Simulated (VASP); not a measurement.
OSZICAR of a VASP run on BaF₂ (fluorite):

### OSZICAR
```
       N       E                     dE             d eps       ncg     rms          rms(c)
DAV:   1     0.131113571500E+03    0.13111E+03   -0.13731E+04   512   0.144E+03
DAV:   2    -0.469825300561E+02   -0.17810E+03   -0.17217E+03   648   0.302E+02
DAV:   3    -0.533858030228E+02   -0.64033E+01   -0.63948E+01   728   0.662E+01
DAV:   4    -0.534495979797E+02   -0.63795E-01   -0.63778E-01   648   0.588E+00
DAV:   5    -0.534516330518E+02   -0.20351E-02   -0.20350E-02   728   0.608E-01    0.797E+00
DAV:   6    -0.452224911872E+02    0.82291E+01   -0.40577E+00   680   0.177E+01    0.364E+00
DAV:   7    -0.438794629386E+02    0.13430E+01   -0.17005E+00   528   0.142E+01    0.217E+00
DAV:   8    -0.475824010378E+02   -0.37029E+01   -0.11708E+00   528   0.129E+01    0.883E-01
DAV:   9    -0.439150814464E+02    0.36673E+01   -0.54462E-01   512   0.673E+00    0.925E-01
DAV:  10    -0.442747390742E+02   -0.35966E+00   -0.33339E-01   536   0.542E+00    0.286E-01
DAV:  11    -0.441599232228E+02    0.11482E+00   -0.54353E-02   512   0.228E+00    0.294E-01
DAV:  12    -0.443056847856E+02   -0.14576E+00   -0.78479E-02   512   0.289E+00    0.111E-01
DAV:  13    -0.443076262275E+02   -0.19414E-02   -0.13806E-03   584   0.448E-01    0.664E-02
DAV:  14    -0.443085088455E+02   -0.88262E-03   -0.74246E-04   656   0.247E-01    0.179E-02
DAV:  15    -0.443084873619E+02    0.21484E-04   -0.72486E-05   544   0.113E-01    0.120E-02
DAV:  16    -0.443084699189E+02    0.17443E-04   -0.31729E-05   528   0.833E-02    0.767E-03
DAV:  17    -0.443087451538E+02   -0.27523E-03   -0.81332E-05   512   0.114E-01    0.103E-02
DAV:  18    -0.443087449816E+02    0.17220E-06   -0.93356E-07   552   0.108E-02
   1 F= -.44308745E+02 E0= -.44308745E+02  d E =-.443087E+02
       N       E                     dE             d eps       ncg     rms          rms(c)
DAV:   1    -0.443550980313E+02   -0.46353E-01   -0.10705E+00   520   0.964E+00    0.171E+00
DAV:   2    -0.443123174704E+02    0.42781E-01   -0.21633E-01   512   0.367E+00    0.292E-01
DAV:   3    -0.443096825694E+02    0.26349E-02   -0.50462E-03   520   0.749E-01    0.153E-01
DAV:   4    -0.443052235249E+02    0.44590E-02   -0.55538E-03   688   0.876E-01    0.474E-02
DAV:   5    -0.443098471167E+02   -0.46236E-02   -0.22879E-03   512   0.627E-01    0.261E-02
DAV:   6    -0.443088244906E+02    0.10226E-02   -0.84291E-04   512   0.365E-01    0.161E-02
DAV:   7    -0.443102045927E+02   -0.13801E-02   -0.34132E-04   512   0.246E-01    0.119E-02
DAV:   8    -0.443102923476E+02   -0.87755E-04   -0.40006E-05   552   0.711E-02    0.406E-03
DAV:   9    -0.443102925344E+02   -0.18674E-06   -0.10228E-06   504   0.109E-02
   2 F= -.44310293E+02 E0= -.44310293E+02  d E =-.154755E-02
       N       E                     dE             d eps       ncg     rms          rms(c)
DAV:   1    -0.443131075430E+02   -0.28152E-02   -0.64242E-02   520   0.237E+00    0.421E-01
DAV:   2    -0.443105384495E+02    0.25691E-02   -0.13137E-02   512   0.905E-01    0.723E-02
DAV:   3    -0.443103775131E+02    0.16094E-03   -0.31832E-04   512   0.189E-01    0.380E-02
DAV:   4    -0.443100528968E+02    0.32462E-03   -0.33984E-04   688   0.216E-01    0.112E-02
DAV:   5    -0.443103911791E+02   -0.33828E-03   -0.14011E-04   512   0.154E-01    0.710E-03
DAV:   6    -0.443102989887E+02    0.92190E-04   -0.60265E-05   512   0.950E-02    0.441E-03
DAV:   7    -0.443104170957E+02   -0.11811E-03   -0.24011E-05   512   0.655E-02    0.320E-03
DAV:   8    -0.443104217444E+02   -0.46487E-05   -0.26025E-06   448   0.181E-02    0.111E-03
DAV:   9    -0.443104215705E+02    0.17388E-06   -0.17678E-07   344   0.391E-03
   3 F= -.44310422E+02 E0= -.44310422E+02  d E =-.167659E-02
```

Which electronic solver shows in the log?

It is blocked Davidson (ALGO = Normal, or the opening steps of other solvers). The INCAR had ALGO = Normal.

Can the final energy be trusted as converged?

The run converged. It stopped with EDIFF = 1E-6, NELM = 100, NSW = 60 and EDIFFG = -0.02 after 3 ionic steps (r2SCAN+rVV10, plane waves, VASP's PBE PAW potentials (set 64)).

The compound is BaF2 in the fluorite structure. This run relaxes it. Symmetry was kept, so distortions that lower it aren't found. The start is the result of an earlier pass.
